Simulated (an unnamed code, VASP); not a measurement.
# PtSe2: VASP beside the unnamed code, part 3 of 3

Aim: how closely do two programs agree when they are given the same cell, functional and k mesh? The cell is taken from a series of runs on this material, whose earlier steps may have relaxed, scaled, displaced or heated it; both programs get it as it stands.

VASP 6.6.1 and the unnamed code.

So far: The starting structure; the unnamed code: zone-centre phonons, PBE, pair 1; VASP: zone-centre phonons, PBE, pair 1; Side by side.

**5. VASP: zone-centre phonons, PBE, pair 2**

Level of this step: PBE; plane waves and PAW (Pt, Se) (VASP).

Second derivatives magnify differences that forces hide, and they need a tight electronic threshold.

The input, INCAR:

```
SYSTEM = PtSe2
PREC = Accurate
ENCUT = 500
EDIFF = 1E-08
NELM = 120
ISMEAR = 0
SIGMA = 0.01
LREAL = .FALSE.
ALGO = Normal
GGA = PE
NBANDS = 17
LASPH = .TRUE.
LORBIT = 11
LWAVE = .FALSE.
LCHARG = .FALSE.
ISIF = 2
IBRION = 8
GGA_COMPAT = .FALSE.
EFERMI = MIDGAP
NELMDL = -8
KPAR = 2
```

The input, POSCAR:

```
PtSe2
1.0
    3.8606001416      0.0000000000      0.0000000000
   -1.9303000708      3.2459978606      0.0000000000
    0.0000000000      0.0000000000     29.9272000000
Pt Se
1 2
Direct
    0.0000000000      0.0000000000      0.3341441899
    0.3361444561      0.6722889122      0.3768406389
    0.6638555439      0.3277110878      0.2914477409
```

The input, KPOINTS:

```
Automatic mesh
0
Gamma
9 9 1
0 0 0
```

Potentials, in the order of the species: Pt and Se (PBE family, release 64).

The run is started by

```console
> mpirun -np 2 vasp_std
```

Numbers of over 12 decimals in the logs are rounded to 6 here.

What it wrote:

```text
[... set-up lines as in an earlier step ...]
 entering main loop
       N       E                     dE             d eps       ncg     rms          rms(c)
DAV:   1     0.170504418273E+03    0.17050E+03   -0.65068E+03   850   0.865E+02
DAV:   2     0.400366626856E+01   -0.16650E+03   -0.15916E+03  1488   0.153E+02
DAV:   3    -0.148268684488E+02   -0.18831E+02   -0.18740E+02  1058   0.674E+01
DAV:   4    -0.151213148370E+02   -0.29445E+00   -0.29399E+00  1161   0.991E+00
[...]
DAV:  29    -0.142717396403E+02   -0.51014E-07   -0.28288E-10   782   0.130E-04    0.900E-05
DAV:  30    -0.142717396520E+02   -0.11762E-07    0.72162E-10   894   0.537E-05    0.278E-05
DAV:  31    -0.142717396577E+02   -0.56375E-08    0.81852E-10   796   0.250E-05
   1 F= -.14271740E+02 E0= -.14271740E+02  d E =0.000000E+00
 Linear response reoptimize wavefunctions to high precision
DAV:   1    -0.142717396605E+02   -0.28804E-08    0.84285E-10   847   0.105E-05
DAV:   2    -0.142717396605E+02    0.21828E-10    0.83915E-10   927   0.322E-06
 Linear response DOF=           6
 Linear response progress:
[...]
RMM:   9    -0.754523857798E-01    0.17318E-06   -0.38859E-09  1554   0.144E-04    0.379E-05
RMM:  10    -0.754523359517E-01    0.49828E-07   -0.65197E-09  1535   0.846E-05    0.158E-05
RMM:  11    -0.754523401074E-01   -0.41557E-08   -0.39825E-08  1567   0.477E-05    0.542E-06
 first order change of Fermi-energy   0.23931E+00
 force on displaced ion       2 direction 2 :  -0.000  -7.725  -0.129
 Linear response progress:
  Degree of freedom:   6/  6
       N       E                     dE             d eps       ncg     rms          rms(c)
RMM:   1    -0.113549266628E+00   -0.11355E+00    0.53068E-02  1955   0.145E+00
RMM:   2    -0.112436837703E+00    0.11124E-02   -0.21278E-03  1378   0.246E-01    0.150E-01
RMM:   3    -0.112247931952E+00    0.18891E-03   -0.16238E-04  1511   0.586E-02    0.930E-02
RMM:   4    -0.112151553986E+00    0.96378E-04   -0.12019E-04  1525   0.586E-02    0.217E-02
[...]
RMM:  17    -0.112202244215E+00   -0.18386E-07   -0.21539E-08  1621   0.456E-05    0.213E-06
RMM:  18    -0.112202254216E+00   -0.10001E-07    0.47554E-10  1538   0.292E-05    0.155E-06
RMM:  19    -0.112202259711E+00   -0.54948E-08   -0.76269E-09  1539   0.277E-05    0.581E-07
 first order change of Fermi-energy  -0.65617E+00
 force on displaced ion       2 direction 3 :   0.000  -0.129  -9.313
 Linear response finished
```

Hardware: 2 MPI ranks of Intel Xeon Platinum 8259CL at 2.50GHz (Skylake/Cascade Lake), shared host.

From OUTCAR (step 5):

```text
  Total       -1.6714168     -0.4422098     -0.0183684      0.0000000     -0.0008408      0.0000000
  in kB       -7.1404604     -1.8891648     -0.0784718      0.0000000     -0.0035921      0.0000000
  external PRESSURE =      -3.0360324 kB  Pullay stress =       0.0000000 kB

 POSITION                                       TOTAL-FORCE (eV/Angst)
 -----------------------------------------------------------------------------------
      0.00000      0.00000     10.00000         0.000000      0.000000      0.000000
      0.00000      2.18225     11.27779         0.000000     -0.000301     -0.001834
      1.93030      1.06375      8.72221         0.000000      0.000301      0.001834
 -----------------------------------------------------------------------------------
    total drift:                                0.000000     -0.000001     -0.000037

[... 1 part as in an earlier step ...]

[... 1 further part left out ...]
```

**6. The unnamed code: zone-centre phonons, PBE, pair 2**

The same cell, functional and mesh now go to the unnamed code, which takes its cutoff from its data sets.

The cell is taken from a series of runs on this material, whose earlier steps may have relaxed, scaled, displaced or heated it; both programs get it as it stands.

The input, input.yaml:

```yaml
crystal:
  lattice:
    - [3.8606001416, 0.0, 0.0]
    - [-1.9303000708, 3.2459978606, 0.0]
    - [0.0, 0.0, 29.9272]
  atoms:
    - { symbol: Pt, position: [0.0, 0.0, 0.3341441899] }
    - { symbol: Se, position: [0.3361444561, 0.6722889122, 0.3768406389] }
    - { symbol: Se, position: [0.6638555439, 0.3277110878, 0.2914477409] }
  periodic: [true, true, false]
kpoints:
  mp_grid: { grid: [9, 9, 1] }
hamiltonian:
  xc: pbe
  pseudopotentials: { kind: paw, paw: { folder: soft_1 } }
scf:
  occupations: { method: fixed }
output:
  eigenvalues: true
phonons:
  method: dfpt
```

The run is started by

```console
> dft run input.yaml --threads 4 --pin off --max-ram 16384MiB --backend cpu --events-out ev --progress --plain --runs-dir out
```

What it wrote:

```text
[...]
Crystal: 3 atoms, lattice volume = 375.033 Å³
Basis set: ecut = 420 eV, 7337 PW (Γ), exchange–correlation on 54×54×432 points (8 copies of the dense FFT grid, shifted against one another)
Bands: 30, of which v1, the nominal top of the filled ones, is band 25 counted from 1 (24 counted from 0)
Symmetry: 4 space group operations
[...]
k-point 24: bands = [... 21 lower, -8.0100, -7.1757, -7.0085, -6.0048, -4.1058, -3.7600, 0.3777 (0.3777°), 0.8898, ... 1 higher]
  ° read free of the cell's end (the report's vacuum.weakly_bound_levels)
[...]
ASR residual: 3.722e-4 → 0.000e0 eV/Å²; symmetrization residual: 2.699e-5 eV/Å²
[...]
ASR residual per site (eV/Å²): 3.72e-4 9.59e-5 1.01e-4
  Γ frequencies (cm⁻¹): 0.00 0.00 0.00 165.24 170.40 193.08 201.95 208.36 220.33
[...]
[key lines of the parts left out:]
SCF converged after 11 iterations
Free energy (F): -23464.046935 eV
Fermi energy:    -5.704237 eV
```

It took 74 s on 4 threads of Arm Neoverse V2, shared host; peak memory 1.4 GiB.

**7. Comparison**

What differs besides the data sets and the points named for the pairs above, as far as they apply: the data sets hold 50 valence electrons in the unnamed code (on its PAW soft_1 files) and 22 in VASP. Total energies have different zeros and are not compared.

Both answers:

| quantity | unnamed code | VASP | difference |
| --- | --- | --- | --- |
| optical mode 1 (cm⁻¹) | 165.2 | 165.2 | +0.04 % |
| optical mode 2 (cm⁻¹) | 170.4 | 170.3 | +0.05 % |
| optical mode 3 (cm⁻¹) | 193.1 | 193.3 | -0.09 % |
| optical mode 4 (cm⁻¹) | 201.9 | 202.4 | -0.20 % |
| optical mode 5 (cm⁻¹) | 208.4 | 208.7 | -0.16 % |
| optical mode 6 (cm⁻¹) | 220.3 | 220.7 | -0.18 % |

Modes are paired by rising frequency, not by their patterns, so a pair may set unlike modes beside each other; they are those without the splitting of longitudinal modes. Where the cell holds vacuum, a pressure given here is an average over it and none of the material.

**8. Outcome**

- r.m.s. difference of the optical zone-centre modes, each program's sorted by frequency (zone-centre phonons, PBE, pair 1): 0.28 cm⁻¹
- r.m.s. difference of the optical zone-centre modes, each program's sorted by frequency (zone-centre phonons, PBE, pair 2): 0.28 cm⁻¹

In words: The r.m.s. difference of the optical zone-centre modes, each program's sorted by frequency is 0.28 cm⁻¹ (zone-centre phonons, PBE, pair 1). The data sets hold unlike numbers of valence electrons (50 in the unnamed code and 22 in VASP), so part of the differences may come from the potentials. Such differences can come from data sets, numerical settings and the points named under the comparisons, not from the functional's error against experiment.

[Lines on the potential files, build, host, timing and source positions are cut from VASP's logs without a mark.]

[Logs are printed without paths, hosts, clocks, repeated set-up lines and the standing remarks that a program may print on its own settings, such as how far it seeks lower states.]

[Hosts, paths, dates, database ids (printed as entryN), source tags and the programs' standing remarks are cut or masked in the printed files.]

[VASP runs that did not converge can be left out without a line of their own.]
